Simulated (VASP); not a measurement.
These are r2SCAN meta-GGA, VASP's PBE PAW potentials (set 64) (plane waves; VASP) values and carry that method's errors.

Input for VASP

### KPOINTS_OPT
```
k-points along high-symmetry lines
10
Line-mode
Reciprocal
  0.000000   0.000000   0.000000 ! GAMMA
  0.000000   0.500000   0.000000 ! X

  0.000000   0.500000   0.000000 ! X
  0.500000   0.500000   0.000000 ! M

  0.500000   0.500000   0.000000 ! M
  0.000000   0.000000   0.000000 ! GAMMA

  0.000000   0.000000   0.000000 ! GAMMA
  0.500000   0.500000   0.500000 ! R

  0.500000   0.500000   0.500000 ! R
  0.000000   0.500000   0.000000 ! X

  0.500000   0.500000   0.500000 ! R
  0.500000   0.500000   0.000000 ! M
```

**KPOINTS**
```
Automatic
0
G
6 6 6
0 0 0
```

### INCAR
```
SYSTEM = SrSnO3
PREC = Accurate
ENCUT = 520
EDIFF = 1E-7
NELM = 100
ALGO = Normal
LREAL = .FALSE.
LASPH = .TRUE.
ISMEAR = -5
METAGGA = R2SCAN
LMIXTAU = .TRUE.
LMAXMIX = 4
LWAVE = .FALSE.
LCHARG = .FALSE.
LORBIT = 11
NEDOS = 601
ISIF = 2
```

### POSCAR
```
SrSnO3
4.0671610
  1.0000000569   0.0000000000   0.0000000000
  0.0000000000   1.0000000569   0.0000000000
  0.0000000000   0.0000000000   1.0000000569
Sr Sn O
1 1 3
Cartesian
  0.5000000285   0.5000000285   0.5000000285
  0.0000000000   0.0000000000   0.0000000000
  0.5000000285   0.0000000000   0.0000000000
  0.0000000000   0.5000000285   0.0000000000
  0.0000000000   0.0000000000   0.5000000285
```

POTCAR, in this order: Sr_sv Sn_d O (PBE.64 set). Program: vasp_std.

The run wrote:

File OUTCAR:
```
 ion  position               nearest neighbor table
   1  0.500  0.500  0.500-   3 2.88   4 2.88   5 2.88   3 2.88   4 2.88   3 2.88   5 2.88   3 2.88
                             4 2.88   5 2.88   4 2.88   5 2.88   2 3.52   2 3.52   2 3.52   2 3.52
   2  0.000  0.000  0.000-   3 2.03   4 2.03   5 2.03   5 2.03   4 2.03   3 2.03   1 3.52   1 3.52
                             1 3.52   1 3.52   1 3.52   1 3.52   1 3.52   1 3.52
   3  0.500  0.000  0.000-   2 2.03   2 2.03   1 2.88   1 2.88   1 2.88   1 2.88
   4  0.000  0.500  0.000-   2 2.03   2 2.03   1 2.88   1 2.88   1 2.88   1 2.88
   5  0.000  0.000  0.500-   2 2.03   2 2.03   1 2.88   1 2.88   1 2.88   1 2.88
  LATTYP: Found a simple cubic cell.
 ALAT       =     4.0671612316
 Subroutine PRICEL returns:
 Original cell was already a primitive cell.
 Subroutine GETGRP returns: Found 48 space group operations
The static configuration has the point symmetry O_h .
The dynamic configuration has the point symmetry O_h .
 Subroutine INISYM returns: Found 48 space group operations
 Subroutine IBZKPT returns following result:
 Found     20 irreducible k-points:

 Following reciprocal coordinates:
            Coordinates               Weight
  0.000000  0.000000  0.000000      1.000000
  0.166667  0.000000  0.000000      6.000000
  0.333333  0.000000  0.000000      6.000000
  0.500000  0.000000  0.000000      3.000000
  0.166667  0.166667  0.000000     12.000000
  0.333333  0.166667  0.000000     24.000000
  0.500000  0.166667  0.000000     12.000000
  0.333333  0.333333  0.000000     12.000000
  0.500000  0.333333  0.000000     12.000000
  0.500000  0.500000  0.000000      3.000000
  0.166667  0.166667  0.166667      8.000000
  0.333333  0.166667  0.166667     24.000000
  0.500000  0.166667  0.166667     12.000000
  0.333333  0.333333  0.166667     24.000000
  0.500000  0.333333  0.166667     24.000000
  0.500000  0.500000  0.166667      6.000000
  0.333333  0.333333  0.333333      8.000000
  0.500000  0.333333  0.333333     12.000000
  0.500000  0.500000  0.333333      6.000000
  0.500000  0.500000  0.500000      1.000000
   k-points           NKPTS =     20   k-points in BZ     NKDIM =     20   number of bands    NBANDS=     25
   number of dos      NEDOS =    601   number of ions     NIONS =      5
   total plane-waves  NPLWV =  27000
   dimension x,y,z NGX =    30 NGY =   30 NGZ =   30
   dimension x,y,z NGXF=    60 NGYF=   60 NGZF=   60
   ions per type =               1   1   3
   PREC   = accura    normal or accurate (medium, high low for compatibility)
   ISTART =      0    job   : 0-new  1-cont  2-samecut
   ICHARG =      2    charge: 1-file 2-atom 10-const
   ISPIN  =      1    spin polarized calculation?
   LNONCOLLINEAR =      F non collinear calculations
   LSORBIT =      F    spin-orbit coupling
   INIWAV =      1    electr: 0-lowe 1-rand  2-diag
   ENCUT  =  520.0 eV  38.22 Ry    6.18 a.u.   7.56  7.56  7.56*2*pi/ulx,y,z
   NELM   =    100;   NELMIN=  2; NELMDL= -5     # of ELM steps
   EDIFF  = 0.1E-06   stopping-criterion for ELM
   LREAL  =      F    real-space projection
   NLSPLINE    = F    spline interpolate recip. space projectors
   LMAXMIX     =    4 max onsite mixed and CHGCAR
   VOSKOWN=      0    Vosko Wilk Nusair interpolation
   EDIFFG = 0.1E-05   stopping-criterion for IOM
   NSW    =      0    number of steps for IOM
   NBLOCK =      1;   KBLOCK =      1    inner block; outer block
   IBRION =     -1    ionic relax: 0-MD 1-quasi-New 2-CG
   NFREE  =      0    steps in history (QN), initial steepest desc. (CG)
   ISIF   =      2    stress and relaxation
   ISYM   =      2    0-nonsym 1-usesym 2-fastsym
   TEIN   =    0.0    initial temperature
   TEBEG  =    0.0;   TEEND  =   0.0 temperature during run
   SMASS  =  -3.00    Nose mass-parameter (am)
   PSTRESS=    0.0 pullay stress
   NELECT =      42.0000    total number of electrons
   EFERMI =   0.00;   METHOD = LEGACY
   ISMEAR =    -5;   SIGMA  =   0.20  broadening in eV -4-tet -1-fermi 0-gaus
...
```

File OSZICAR:
```
       N       E                     dE             d eps       ncg     rms          rms(c)
DAV:   1     0.425746073808E+03    0.42575E+03   -0.22287E+04  1009   0.224E+03
DAV:   2    -0.347034867098E+02   -0.46045E+03   -0.45266E+03  1184   0.571E+02
DAV:   3    -0.836448439418E+02   -0.48941E+02   -0.48679E+02  1241   0.175E+02
DAV:   4    -0.862185075486E+02   -0.25737E+01   -0.25668E+01  1711   0.344E+01
DAV:   5    -0.862521594768E+02   -0.33652E-01   -0.33615E-01  1306   0.338E+00    0.160E+01
DAV:   6    -0.711579752003E+02    0.15094E+02   -0.15860E+01  1538   0.629E+01    0.103E+01
DAV:   7    -0.692895552706E+02    0.18684E+01   -0.20845E+00  1512   0.146E+01    0.526E+00
DAV:   8    -0.736936031268E+02   -0.44040E+01   -0.10970E+00  1451   0.112E+01    0.205E+00
DAV:   9    -0.696575259383E+02    0.40361E+01   -0.73275E-01  1101   0.748E+00    0.594E-01
DAV:  10    -0.699811587498E+02   -0.32363E+00   -0.15110E-01  1406   0.347E+00    0.495E-01
DAV:  11    -0.699930894014E+02   -0.11931E-01   -0.47695E-03  1526   0.583E-01    0.350E-01
DAV:  12    -0.700478597216E+02   -0.54770E-01   -0.31784E-02  1025   0.206E+00    0.135E-01
DAV:  13    -0.700446104681E+02    0.32493E-02   -0.12284E-02  1160   0.111E+00    0.486E-02
DAV:  14    -0.700446901576E+02   -0.79690E-04   -0.55518E-04  1610   0.175E-01    0.413E-02
DAV:  15    -0.700440849398E+02    0.60522E-03   -0.63123E-04  1137   0.274E-01    0.343E-02
DAV:  16    -0.700448561299E+02   -0.77119E-03   -0.17050E-04  1191   0.164E-01    0.320E-02
DAV:  17    -0.700449512424E+02   -0.95112E-04   -0.63752E-05  1374   0.117E-01    0.222E-02
DAV:  18    -0.700449168339E+02    0.34409E-04   -0.21000E-05  1114   0.521E-02    0.128E-02
DAV:  19    -0.700449526879E+02   -0.35854E-04   -0.16452E-05  1058   0.424E-02    0.124E-02
DAV:  20    -0.700449549672E+02   -0.22793E-05   -0.59940E-07  1397   0.984E-03    0.112E-02
DAV:  21    -0.700449552222E+02   -0.25508E-06   -0.78101E-07  1275   0.122E-02    0.639E-03
DAV:  22    -0.700449555872E+02   -0.36492E-06   -0.19698E-07   865   0.445E-03    0.422E-03
DAV:  23    -0.700449556761E+02   -0.88898E-07   -0.60390E-08   576   0.323E-03
   1 F= -.70044956E+02 E0= -.70044956E+02  d E =0.000000E+00
       N       E                     dE             ncg
       N       E                     dE             ncg
       N       E                     dE             ncg
```

OUTCAR:
```
------------------------ aborting loop because EDIFF is reached ----------------------------------------
  FORCE on cell =-STRESS in cart. coord.  units (eV):
  Direction    XX          YY          ZZ          XY          YZ          ZX
  --------------------------------------------------------------------------------------
  Total       -0.0052542     -0.0052542     -0.0052542     -0.0000000     -0.0000000     -0.0000000
  in kB       -0.1251246     -0.1251246     -0.1251246     -0.0000000     -0.0000000     -0.0000000
  external PRESSURE =      -0.1251246 kB  Pullay stress =       0.0000000 kB
  volume of cell :       67.28
      direct lattice vectors                 reciprocal lattice vectors
     4.067161232  0.000000000  0.000000000     0.245871738  0.000000000  0.000000000
     0.000000000  4.067161232  0.000000000     0.000000000  0.245871738  0.000000000
     0.000000000  0.000000000  4.067161232     0.000000000  0.000000000  0.245871738
 POSITION                                       TOTAL-FORCE (eV/Angst)
 -----------------------------------------------------------------------------------
      2.03358      2.03358      2.03358         0.000000      0.000000      0.000000
      0.00000      0.00000      0.00000         0.000000      0.000000      0.000000
      2.03358      0.00000      0.00000         0.000000      0.000000      0.000000
      0.00000      2.03358      0.00000         0.000000      0.000000      0.000000
      0.00000      0.00000      2.03358         0.000000      0.000000      0.000000
 -----------------------------------------------------------------------------------
    total drift:                               -0.000000     -0.000000      0.000000
  FREE ENERGIE OF THE ION-ELECTRON SYSTEM (eV)
  ---------------------------------------------------
  free  energy   TOTEN  =       -70.0449556761 eV

  energy  without entropy=      -70.0449556761  energy(sigma->0) =      -70.04495568

 total charge

# of ion       s       p       d       tot
------------------------------------------
    1        1.994   5.867   0.152   8.013
    2        0.827   1.166  10.446  12.439
    3        1.558   3.530   0.000   5.088
    4        1.558   3.530   0.000   5.088
    5        1.558   3.530   0.000   5.088
--------------------------------------------------
tot          7.494  17.623  10.598  35.715
```
(Selected blocks of OUTCAR.)

The structure comes from a computed database's SrSnO3 entry (Pm-3m); how it stands against other phases isn't given here. It was relaxed first.
